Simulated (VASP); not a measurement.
Level of theory: LDA (Ceperley-Alder, Perdew-Zunger), VASP's LDA PAW potentials (set 64) (plane waves; VASP).

VASP input:

KPOINTS:
```
Automatic mesh
0
Gamma
10 10 5
0 0 0
```

INCAR:
```
ALGO=Normal
EDIFF=1E-8
ENCUT=520
IBRION=8
ISMEAR=0
LASPH=T
LCHARG=F
LEPSILON=T
LMAXMIX=4
LREAL=F
LWAVE=F
NELM=100
NSW=1
PREC=Accurate
SIGMA=0.01
SYSTEM=GaN
```

### POSCAR
```
GaN
1
    1.5946714168    -2.7620518814    -0.0000000000
    1.5946714168     2.7620518814     0.0000000000
    0.0000000000     0.0000000000     5.1983726965
Ga N
2 2
Direct
  0.6666670000   0.3333330000   0.5002335653
  0.3333330000   0.6666670000   0.0002335653
  0.6666670000   0.3333330000   0.8767664347
  0.3333330000   0.6666670000   0.3767664347
```

POTCAR, in this order: Ga_d N (LDA.64 set). Program: vasp_std.

Output of the run:

### OUTCAR
```


 HEAD OF MICROSCOPIC STATIC DIELECTRIC TENSOR (INDEPENDENT PARTICLE, excluding Hartree and local field effects)
 ------------------------------------------------------
           6.031345     0.000000     0.000000
           0.000000     6.031345     0.000000
           0.000000     0.000000     6.218596
 ------------------------------------------------------

 MACROSCOPIC STATIC DIELECTRIC TENSOR (including local field effects in DFT)
 ------------------------------------------------------
           5.793693    -0.000000     0.000000
           0.000000     5.793693     0.000000
           0.000000    -0.000000     5.995685
 ------------------------------------------------------

 PIEZOELECTRIC TENSOR (including local field effects)  for field in x, y, z        (e  Angst)
          XX          YY          ZZ          XY          YZ          ZX
  --------------------------------------------------------------------------------
  x     0.00000     0.00000     0.00000     0.00000     0.00000     1.58505
  y     0.00000    -0.00000    -0.00000     0.00000     1.58505     0.00000
  z     1.44555     1.44555    -2.93494     0.00000     0.00000     0.00000

 PIEZOELECTRIC TENSOR (including local field effects)  for field in x, y, z        (C/m^2)
          XX          YY          ZZ          XY          YZ          ZX
  --------------------------------------------------------------------------------
  x     0.00000     0.00000     0.00000     0.00000     0.00000     0.55457
  y     0.00000    -0.00000    -0.00000     0.00000     0.55457     0.00000
  z     0.50576     0.50576    -1.02686     0.00000     0.00000     0.00000

 BORN EFFECTIVE CHARGES (including local field effects) (in |e|, cummulative output)
 ---------------------------------------------------------------------------------
 ion    1
    1     2.59509    -0.00000     0.00000
    2     0.00000     2.59508     0.00000
    3     0.00000     0.00000     2.73471
 ion    2
    1     2.59509     0.00000     0.00000
    2     0.00000     2.59508     0.00000
    3     0.00000     0.00000     2.73471
 ion    3
    1    -2.59509    -0.00000    -0.00000
    2     0.00000    -2.59508     0.00000
    3     0.00000     0.00000    -2.73471
 ion    4
    1    -2.59509     0.00000     0.00000
    2     0.00000    -2.59508     0.00000
    3     0.00000     0.00000    -2.73471

   1 f  =   20.095653 THz   126.264711 2PiTHz  670.318829 cm-1    83.108905 meV

   2 f  =   16.294045 THz   102.378506 2PiTHz  543.510850 cm-1    67.386727 meV

   3 f  =   16.294045 THz   102.378505 2PiTHz  543.510843 cm-1    67.386726 meV

   4 f  =   16.084003 THz   101.058770 2PiTHz  536.504583 cm-1    66.518061 meV

   5 f  =   16.084003 THz   101.058769 2PiTHz  536.504576 cm-1    66.518060 meV

   6 f  =   15.406100 THz    96.799384 2PiTHz  513.892194 cm-1    63.714483 meV

   7 f  =    9.771811 THz    61.398099 2PiTHz  325.952528 cm-1    40.412945 meV

   8 f  =    4.202288 THz    26.403756 2PiTHz  140.173250 cm-1    17.379260 meV

   9 f  =    4.202288 THz    26.403756 2PiTHz  140.173248 cm-1    17.379260 meV

  10 f/i=    0.006160 THz     0.038706 2PiTHz    0.205485 cm-1     0.025477 meV

  11 f/i=    0.006160 THz     0.038706 2PiTHz    0.205485 cm-1     0.025477 meV

  12 f/i=    0.009968 THz     0.062628 2PiTHz    0.332484 cm-1     0.041223 meV

 MACROSCOPIC STATIC DIELECTRIC TENSOR IONIC CONTRIBUTION
 ------------------------------------------------------
           4.315422     0.000000     0.000000
           0.000000     4.315422    -0.000000
           0.000000    -0.000000     5.225773
 ------------------------------------------------------

 ELASTIC MODULI CONTR FROM IONIC RELAXATION (kBar)
 Direction    XX          YY          ZZ          XY          YZ          ZX
 --------------------------------------------------------------------------------
 XX        -513.4570    238.0843    257.5749     -0.0000      0.0000     -0.0000
 YY         238.0843   -513.4570    257.5748      0.0000      0.0000      0.0000
 ZZ         257.5749    257.5748   -481.8546      0.0000     -0.0000      0.0000
 XY          -0.0000      0.0000      0.0000   -375.7706     -0.0000     -0.0000
 YZ          -0.0000      0.0000     -0.0000     -0.0000   -119.5673     -0.0000
 ZX          -0.0000      0.0000      0.0000     -0.0000     -0.0000   -127.3896
 --------------------------------------------------------------------------------

 PIEZOELECTRIC TENSOR IONIC CONTR  for field in x, y, z        (C/m^2)
          XX          YY          ZZ          XY          YZ          ZX
  --------------------------------------------------------------------------------
  x    -0.00000     0.00000     0.00000    -0.00000    -0.00000    -0.69767
  y    -0.00000     0.00000    -0.00000    -0.00000    -0.67591    -0.00000
  z    -0.79817    -0.79817     1.49316    -0.00000     0.00000    -0.00000
```
(Selected blocks of OUTCAR.)

The dielectric response may not be converged in the k-mesh; for small gaps it tends to come out too large.

The compound is GaN in the wurtzite structure. This cell is one point of a volume scan, at 1.03 of the reference volume.
